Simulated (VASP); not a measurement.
Write the native input for VASP 6.6.1 that does the following.

| Property | Result |
| --- | --- |
| Task | single point |
| Functional | r2SCAN |
| Potentials or basis | VASP PAW PBE potentials, release 64 (As, Zr_sv, Be) |
| Cutoff | 520 eV |
| k mesh | 5 × 5 × 3, shifted |
| Occupations | fermi-dirac, width 0.142 eV |
| Spin | no spin polarisation |
| Dipole correction | no |
| Further INCAR settings | ALGO = Normal; EDIFF = 1e-06; NBANDS = 28 |

Crystal: ZrBeAs.

```
CELL_PARAMETERS angstrom
3.97402 -0.02499 0.03665
-0.02499 3.92139 -0.02451
0.06079 -0.04066 6.64978
ATOMIC_POSITIONS crystal
As 0.00582 0.50571 0.77554
As 0.49180 0.99240 0.23183
Zr 0.98249 0.49813 0.36624
Zr 0.50473 0.97088 0.63107
Be 0.04026 0.00538 0.00614
Be 0.46563 0.54644 0.02034
```

The cell was built by a generator and needn't be a form met in nature.

These files were run (other wordings do the same):

POSCAR

```
ZrBeAs
1.0
    3.9740204000     -0.0249883900      0.0366481800
   -0.0249883900      3.9213850600     -0.0245094500
    0.0607932000     -0.0406579100      6.6497795800
As Zr Be
2 2 2
Direct
    0.0058190000      0.5057060000      0.7755420000
    0.4917960000      0.9924020000      0.2318260000
    0.9824870000      0.4981310000      0.3662390000
    0.5047320000      0.9708850000      0.6310710000
    0.0402580000      0.0053770000      0.0061360000
    0.4656320000      0.5464450000      0.0203450000
```

INCAR.step1

```
SYSTEM = ZrBeAs
PREC = Accurate
ENCUT = 520
ISMEAR = -1
SIGMA = 0.142
LREAL = .False.
LASPH = .True.
NELM = 100
NBANDS = 28
GGA = PE
ALGO = Normal
EDIFF = 1E-4
LWAVE = .True.
LCHARG = .False.
```

INCAR.step2

```
SYSTEM = ZrBeAs
PREC = Accurate
ENCUT = 520
EDIFF = 1E-6
ISMEAR = -1
SIGMA = 0.142
LREAL = .False.
LASPH = .True.
NELM = 100
ALGO = Normal
ISIF = 2
LWAVE = .False.
LCHARG = .True.
METAGGA = R2SCAN
LMIXTAU = .True.
LELF = .True.
LVHAR = .True.
NBANDS = 28
ISTART = 1
```

KPOINTS

```
Automatic mesh
0
Gamma
  5 5 3
  0.5 0.5 0.5
```

Potentials or basis: VASP PAW PBE potentials, release 64 (As, Zr_sv, Be).

Launch:

```sh
$ cat potpaw_PBE.64/As/POTCAR potpaw_PBE.64/Zr_sv/POTCAR potpaw_PBE.64/Be/POTCAR > POTCAR
$ cp INCAR.step1 INCAR
$ mpirun -np 1 vasp_std > vasp.out
$ cp INCAR.step2 INCAR
$ mpirun -np 1 vasp_std > vasp.out
```

Results of the run:

```yaml
Pressure: -8.6 GPa
Largest_force: 1.707 eV/Å
Band_gap_on_the_k_mesh: none (metal or under the smearing width)
```

Caveat: the PAW data sets were made with another functional, which shifts forces and pressure a little.

Wall time 4.1 min on 1 thread of Intel(R) Xeon(R) Platinum 8488C (Sapphire Rapids) (shared host), peak memory 0.28 GiB.
